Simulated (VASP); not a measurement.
VASP runs on AuZn (CsCl type) share one base input (PBE GGA, plane waves, VASP's PBE PAW potentials (set 64)) and change the settings named in each case.

POSCAR:
```
AuZn
1
    3.1545170000     0.0000000000     0.0000000000
    0.0000000000     3.0999130000     0.0000000000
    0.0000000000     0.0000000000     3.1546490000
Zn Au
1 1
Direct
  0.5000000000   0.5000000000   0.5000000000
  0.0200470000   0.0000000000   0.0000000000
```

**INCAR**
```
# general
SYSTEM  = AuZn
PREC    = Accurate
ENCUT   = 400
LREAL   = F
LASPH   = T

# electronic loop
EDIFF   = 1E-6
NELM    = 100
ALGO    = Normal
LMAXMIX = 6

# smearing
ISMEAR  = 1
SIGMA   = 0.1

# functional
GGA     = PE

# ions
ISIF    = 2

# output
LWAVE   = F
LCHARG  = F
```

### KPOINTS
```
kpoints
0
Gamma
  10 11 10
```

POTCAR, in this order: Zn Au (PBE.64 set). Program: vasp_std.

```csv
change,pressure (GPa),electronic steps
base run,6.24,11
"AMIX = 0.05, BMIX = 3.0, IMIX = 4",6.29,17
"AMIX = 1.0, BMIX = 1.0, IMIX = 4",6.40,14
"AMIX = 0.2, BMIX = 3.0, IMIX = 1",6.34,43
"AMIX = 0.05, BMIX = 1.0, IMIX = 1",6.71,94
"AMIX = 0.2, BMIX = 0.0001, IMIX = 4",6.33,13
```
 Unless said otherwise, spin-orbit coupling is left out, though it shifts the bands of the heavy elements here.

Left out are runs that ran out of time, are held back, or changed the cell or the kind of run, fixed moments of cells without a moment, rows past the twelfth, gaps on odd meshes, pressures of charged cells and columns that barely move.

The mixing settings change only the path to self-consistency, not the solution itself. The spread in pressure is therefore no physical effect: it is what remains of the density's convergence error when the loop stops on the energy at EDIFF = 1E-6. A tighter EDIFF is needed for pressures finer than this spread.

The compound is AuZn in the CsCl type structure. The cell was not relaxed at this level, it is distorted from the ideal structure. The electron count is odd and the run is not spin-polarised, which forces a metal.
